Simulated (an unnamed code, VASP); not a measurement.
# LiMgF3: VASP beside the unnamed code, part 2 of 3

One calculation is typed for both programs; each brings its own data sets. How far apart do they land? The cell is generated by rule, not measured, and may not be a known phase. The cell is taken from a series of runs on this material, whose earlier steps may have relaxed, scaled, displaced or heated it; both programs get it as it stands.

VASP 6.6.1 and the unnamed code.

So far: The starting structure; the unnamed code: zone-centre phonons, PBEsol.

### Step 3. VASP: zone-centre phonons, PBEsol

Level of this step: PBEsol; plane waves and PAW (Mg, Li_sv, F); invented cell (VASP).

The same cell, functional and mesh now go to VASP, with its own data sets.

Lines of VASP's logs that name or quote its potential files are left out.

Contents of INCAR:

```
SYSTEM = LiMgF3
PREC = Accurate
ENCUT = 750
EDIFF = 1E-08
NELM = 120
ISMEAR = 0
SIGMA = 0.01
LREAL = .FALSE.
ALGO = Normal
GGA = PS
NBANDS = 19
LORBIT = 11
LWAVE = .FALSE.
LCHARG = .FALSE.
ISIF = 2
IBRION = 8
LEPSILON = .TRUE.
LASPH = .TRUE.
GGA_COMPAT = .FALSE.
EFERMI = MIDGAP
KPAR = 2
```

Contents of POSCAR:

```
LiMgF3
1.0
    3.5809645263      0.0000000000      0.0000000000
    0.0000000000      3.5809645263      0.0000000000
    0.0000000000      0.0000000000      3.5809645263
Mg Li F
1 1 3
Direct
    0.0000000000      0.0000000000      0.0000000000
    0.5000000000      0.5000000000      0.5000000000
    0.0000000000      0.5000000000      0.5000000000
    0.5000000000      0.5000000000      0.0000000000
    0.5000000000      0.0000000000      0.5000000000
```

Contents of KPOINTS:

```
Automatic mesh
0
Gamma
8 8 8
0 0 0
```

PAW data sets: Mg, Li_sv and F (PBE family, release 64).

Command:

```
mpirun -np 2 vasp_std
```

The log of the run:

```text
[banner, memory and clock lines left out]
running    2 mpi-ranks, on    1 nodes
 distrk:  each k-point on    1 cores,    2 groups
 distr:  one band on    1 cores,    1 groups

 POSCAR found type information on POSCAR MgLiF
 POSCAR found :  3 types and       5 ions
|                                                                             |
|               ----> ADVICE to this user running VASP <----                  |
|                                                                             |
|     You enforced a specific xc type in the INCAR file but a different       |
|     [... a line on the potential file left out ...]
|     I HOPE YOU KNOW WHAT YOU ARE DOING!                                     |
|                                                                             |

 LDA part: xc-table for (Slater+PW92), standard interpolation
 POSCAR, INCAR and KPOINTS ok, starting setup
 FFT: planning ... GRIDC
 FFT: planning ... GRID_SOFT
 FFT: planning ... GRID
 WAVECAR not read
 entering main loop
       N       E                     dE             d eps       ncg     rms          rms(c)
DAV:   1     0.198720590253E+03    0.19872E+03   -0.18576E+04  1362   0.185E+03
DAV:   2    -0.136678741308E+02   -0.21239E+03   -0.20402E+03  1606   0.375E+02
DAV:   3    -0.259705434439E+02   -0.12303E+02   -0.12272E+02  1755   0.821E+01
DAV:   4    -0.266427843953E+02   -0.67224E+00   -0.67166E+00  2081   0.130E+01
DAV:   5    -0.266490650448E+02   -0.62806E-02   -0.62803E-02  1624   0.147E+00    0.852E+00
DAV:   6    -0.239398612642E+02    0.27092E+01   -0.67566E+00  1421   0.197E+01    0.299E+00
DAV:   7    -0.236566539460E+02    0.28321E+00   -0.19579E-01  1579   0.322E+00    0.183E+00
DAV:   8    -0.235062639730E+02    0.15039E+00   -0.18614E-01  1499   0.385E+00    0.308E-01
DAV:   9    -0.235060821904E+02    0.18178E-03   -0.88424E-03  1912   0.735E-01    0.119E-01
DAV:  10    -0.235059620148E+02    0.12018E-03   -0.12027E-03  1577   0.271E-01    0.403E-02
DAV:  11    -0.235059290329E+02    0.32982E-04   -0.14540E-04  1602   0.909E-02    0.113E-02
DAV:  12    -0.235059300673E+02   -0.10344E-05   -0.80917E-06  1821   0.248E-02    0.269E-03
DAV:  13    -0.235059298937E+02    0.17362E-06   -0.26461E-07  1802   0.453E-03    0.960E-04
DAV:  14    -0.235059298531E+02    0.40640E-07   -0.48996E-08  2020   0.161E-03    0.138E-04
DAV:  15    -0.235059298502E+02    0.28408E-08   -0.35015E-09   933   0.498E-04
   1 F= -.23505930E+02 E0= -.23505930E+02  d E =0.000000E+00
 Linear response reoptimize wavefunctions to high precision
DAV:   1    -0.235059298473E+02    0.29381E-08   -0.38613E-10   927   0.165E-04
DAV:   2    -0.235059298473E+02   -0.16371E-10   -0.16339E-10   878   0.744E-05
 Linear response G [H, r] |phi>, progress :
  Direction:   1
       N       E                     dE             d eps       ncg     rms
RMM:   1    -0.962927512347E+02   -0.96293E+02    0.24118E+02  2417   0.180E+02
RMM:   2    -0.892461527957E+02    0.70466E+01   -0.26541E+01  2426   0.312E+01
RMM:   3    -0.894319120340E+02   -0.18576E+00   -0.45888E+00  2822   0.873E+00
RMM:   4    -0.895650905618E+02   -0.13318E+00   -0.89237E-01  3019   0.342E+00
RMM:   5    -0.895902439526E+02   -0.25153E-01   -0.16837E-01  3058   0.125E+00
RMM:   6    -0.895955953941E+02   -0.53514E-02   -0.50478E-02  3058   0.568E-01
RMM:   7    -0.895973056936E+02   -0.17103E-02   -0.16399E-02  2837   0.264E-01
RMM:   8    -0.895977134981E+02   -0.40780E-03   -0.15620E-02  2850   0.143E-01
RMM:   9    -0.895979130312E+02   -0.19953E-03   -0.77457E-03  2881   0.816E-02
RMM:  10    -0.895980052623E+02   -0.92231E-04   -0.80111E-03  2862   0.516E-02
RMM:  11    -0.895980494943E+02   -0.44232E-04   -0.26937E-03  2844   0.340E-02
RMM:  12    -0.895980721017E+02   -0.22607E-04   -0.24519E-03  2795   0.231E-02
RMM:  13    -0.895980820573E+02   -0.99556E-05   -0.16237E-03  2745   0.165E-02
RMM:  14    -0.895980877174E+02   -0.56601E-05   -0.11427E-03  2660   0.120E-02
[...]
RMM:  18    -0.895980920558E+02   -0.62936E-07   -0.23223E-04  2357   0.500E-03
RMM:  19    -0.895980926751E+02   -0.61928E-06   -0.54494E-05  2309   0.441E-03
RMM:  20    -0.895980928241E+02   -0.14907E-06    0.53525E-05  2273   0.399E-03
RMM:  21    -0.895980929728E+02   -0.14864E-06   -0.74881E-04  2257   0.370E-03
RMM:  22    -0.895980928475E+02    0.12527E-06    0.14372E-04  2255   0.350E-03
RMM:  23    -0.895980928885E+02   -0.40981E-07    0.23990E-04  2245   0.337E-03
RMM:  24    -0.895980931060E+02   -0.21750E-06    0.51856E-04  2224   0.327E-03
RMM:  25    -0.895980929052E+02    0.20076E-06    0.28645E-06  2212   0.320E-03
 Linear response G [H, r] |phi>, progress :
[...]
RMM:   9    -0.192726012154E+00    0.63158E-05   -0.20520E-05  6627   0.356E-03    0.302E-04
RMM:  10    -0.192729789742E+00   -0.37776E-05   -0.16289E-05  6438   0.197E-03    0.718E-05
RMM:  11    -0.192730395070E+00   -0.60533E-06   -0.94990E-06  6326   0.101E-03    0.394E-05
RMM:  12    -0.192731031786E+00   -0.63672E-06   -0.71899E-06  5772   0.579E-04    0.176E-05
RMM:  13    -0.192731124610E+00   -0.92823E-07   -0.44961E-06  5378   0.375E-04    0.136E-05
RMM:  14    -0.192731245739E+00   -0.12113E-06   -0.33959E-06  4725   0.274E-04    0.599E-06
 change of polarisation eV/A/(eV/A) component  2 :    -0.038     0.354    -0.033
[...]
force on displaced ion       1 direction 1 :   2.642  -0.000   0.000
 Born effective charge ion    1 direction 1 :   2.402   0.000   0.000
 Linear response progress:
  Degree of freedom:   2/  4
       N       E                     dE             d eps       ncg     rms          rms(c)
RMM:   1    -0.176878276588E+00   -0.17688E+00    0.39004E+00  4113   0.170E+01
RMM:   2    -0.182337376802E+00   -0.54591E-02   -0.28991E-02  5314   0.102E+00    0.456E-02
RMM:   3    -0.182873724688E+00   -0.53635E-03   -0.69644E-03  5998   0.407E-01    0.233E-02
RMM:   4    -0.183114777974E+00   -0.24105E-03   -0.15688E-03  6070   0.173E-01    0.836E-03
RMM:   5    -0.183246634668E+00   -0.13186E-03   -0.55897E-04  6159   0.841E-02    0.476E-03
RMM:   6    -0.183364800896E+00   -0.11817E-03   -0.35183E-04  6148   0.571E-02    0.111E-03
RMM:   7    -0.183384422434E+00   -0.19622E-04   -0.33911E-04  6294   0.421E-02    0.430E-04
RMM:   8    -0.183409666446E+00   -0.25244E-04   -0.33688E-04  6193   0.366E-02    0.258E-04
RMM:   9    -0.183411829073E+00   -0.21626E-05   -0.32523E-04  6371   0.326E-02    0.271E-04
RMM:  10    -0.183421716154E+00   -0.98871E-05   -0.31547E-04  6401   0.297E-02    0.294E-04
RMM:  11    -0.183423473719E+00   -0.17576E-05   -0.31823E-04  6190   0.274E-02    0.608E-04
RMM:  12    -0.183438532092E+00   -0.15058E-04   -0.29661E-04  5770   0.253E-02    0.511E-04
RMM:  13    -0.183450573809E+00   -0.12042E-04   -0.24379E-04  5809   0.229E-02    0.433E-04
RMM:  14    -0.183454818747E+00   -0.42449E-05   -0.21254E-04  6587   0.205E-02    0.587E-04
RMM:  15    -0.183458587566E+00   -0.37688E-05   -0.18717E-04  6114   0.184E-02    0.781E-04
RMM:  16    -0.183467750236E+00   -0.91627E-05   -0.15305E-04  5749   0.163E-02    0.737E-04
RMM:  17    -0.183468737472E+00   -0.98724E-06   -0.13180E-04  6055   0.144E-02    0.941E-04
RMM:  18    -0.183470633770E+00   -0.18963E-05   -0.97282E-05  6576   0.123E-02    0.104E-03
RMM:  19    -0.183471757698E+00   -0.11239E-05   -0.71112E-05  6089   0.105E-02    0.117E-03
RMM:  20    -0.183473348111E+00   -0.15904E-05   -0.51619E-05  6678   0.878E-03    0.124E-03
RMM:  21    -0.183474251141E+00   -0.90303E-06   -0.36573E-05  6148   0.728E-03    0.132E-03
RMM:  22    -0.183475562745E+00   -0.13116E-05   -0.25003E-05  6257   0.605E-03    0.136E-03
 first order change of Fermi-energy  -0.28155E-03
 force on displaced ion       2 direction 1 :  -9.500  -0.000   0.000
 Born effective charge ion    2 direction 1 :   0.923   0.000   0.000
 Linear response progress:
  Degree of freedom:   3/  4
       N       E                     dE             d eps       ncg     rms          rms(c)
RMM:   1    -0.539650277056E+00   -0.53965E+00    0.56861E-01  5411   0.458E+00
RMM:   2    -0.533459456562E+00    0.61908E-02   -0.10873E-02  5417   0.640E-01    0.983E-02
RMM:   3    -0.535392114240E+00   -0.19327E-02   -0.28153E-03  5544   0.233E-01    0.584E-02
RMM:   4    -0.537465799603E+00   -0.20737E-02   -0.54760E-04  5385   0.146E-01    0.109E-02
RMM:   5    -0.537411253976E+00    0.54546E-04   -0.16354E-04  6240   0.505E-02    0.455E-03
RMM:   6    -0.537469818068E+00   -0.58564E-04   -0.28660E-05  6341   0.200E-02    0.160E-03
RMM:   7    -0.537477877488E+00   -0.80594E-05   -0.24223E-06  6344   0.760E-03    0.661E-04
RMM:   8    -0.537483890935E+00   -0.60134E-05   -0.53381E-06  6310   0.396E-03    0.137E-04
RMM:   9    -0.537482973822E+00    0.91711E-06   -0.89056E-06  6679   0.178E-03    0.952E-05
RMM:  10    -0.537483085001E+00   -0.11118E-06   -0.25393E-06  6582   0.103E-03    0.239E-05
RMM:  11    -0.537483140100E+00   -0.55099E-07   -0.29988E-06  6806   0.620E-04    0.168E-05
RMM:  12    -0.537483281253E+00   -0.14115E-06   -0.11495E-06  6705   0.426E-04    0.175E-05
RMM:  13    -0.537483359675E+00   -0.78422E-07   -0.10435E-06  6702   0.327E-04    0.935E-06
RMM:  14    -0.537483505241E+00   -0.14557E-06   -0.56955E-07  6529   0.273E-04    0.525E-06
RMM:  15    -0.537483530623E+00   -0.25382E-07   -0.38555E-07  6604   0.238E-04    0.147E-06
RMM:  16    -0.537483555776E+00   -0.25154E-07   -0.15285E-07  6513   0.218E-04    0.151E-06
RMM:  17    -0.537483575437E+00   -0.19660E-07   -0.98608E-08  6355   0.207E-04    0.319E-07
RMM:  18    -0.537483585440E+00   -0.10004E-07   -0.11438E-07  6136   0.200E-04    0.143E-07
RMM:  19    -0.537483579493E+00    0.59476E-08   -0.95183E-08  5557   0.195E-04    0.472E-07
 first order change of Fermi-energy  -0.42770E-03
 force on displaced ion       3 direction 1 : -15.921   0.000  -0.000
 Born effective charge ion    3 direction 1 :  -1.049   0.000   0.000
 Linear response progress:
  Degree of freedom:   4/  4
       N       E                     dE             d eps       ncg     rms          rms(c)
RMM:   1    -0.534891949820E+00   -0.53489E+00    0.60440E-01  8999   0.441E+00
RMM:   2    -0.531670336797E+00    0.32216E-02   -0.63326E-03  8359   0.605E-01    0.893E-02
RMM:   3    -0.533063704023E+00   -0.13934E-02   -0.10104E-03  8890   0.166E-01    0.493E-02
RMM:   4    -0.534805966229E+00   -0.17423E-02   -0.42367E-04  8733   0.123E-01    0.106E-02
RMM:   5    -0.534851875559E+00   -0.45909E-04   -0.14056E-04  9938   0.410E-02    0.240E-03
RMM:   6    -0.534812187658E+00    0.39688E-04   -0.15883E-05 10115   0.145E-02    0.897E-04
RMM:   7    -0.534813219332E+00   -0.10317E-05   -0.32046E-06 10519   0.554E-03    0.365E-04
RMM:   8    -0.534812585461E+00    0.63387E-06    0.59261E-06 10775   0.257E-03    0.647E-05
RMM:   9    -0.534812503439E+00    0.82022E-07    0.28226E-06 11220   0.133E-03    0.319E-05
RMM:  10    -0.534812838445E+00   -0.33501E-06    0.29242E-06 11302   0.758E-04    0.233E-05
RMM:  11    -0.534812756743E+00    0.81702E-07    0.10016E-06 11105   0.485E-04    0.175E-05
RMM:  12    -0.534812877577E+00   -0.12083E-06    0.95615E-07 11118   0.336E-04    0.378E-06
RMM:  13    -0.534812960481E+00   -0.82904E-07    0.45199E-07 11259   0.255E-04    0.275E-06
RMM:  14    -0.534812938797E+00    0.21684E-07    0.36915E-07 11230   0.208E-04    0.137E-06
RMM:  15    -0.534812969081E+00   -0.30284E-07    0.12947E-07 10846   0.182E-04    0.133E-06
RMM:  16    -0.534812955245E+00    0.13837E-07    0.10805E-07 10813   0.167E-04    0.108E-06
RMM:  17    -0.534812960594E+00   -0.53492E-08    0.54305E-08  9791   0.157E-04    0.100E-06
 first order change of Fermi-energy   0.29400E-03
 force on displaced ion       3 direction 2 :   0.000  -0.629   0.000
 Born effective charge ion    3 direction 2 :   0.000  -1.138   0.000
 Born effective charges drift removed
 Linear response finished
```

(Continued in part 3 of 3.)

[Lines on the potential files, build, host, timing and source positions are cut from VASP's logs without a mark.]

[Logs are printed without paths, hosts, clocks, repeated set-up lines and the standing remarks that a program may print on its own settings, such as how far it seeks lower states.]

[Hosts, paths, dates, database ids (printed as entryN), source tags and the programs' standing remarks are cut or masked in the printed files.]

[VASP runs that did not converge can be left out without a line of their own.]
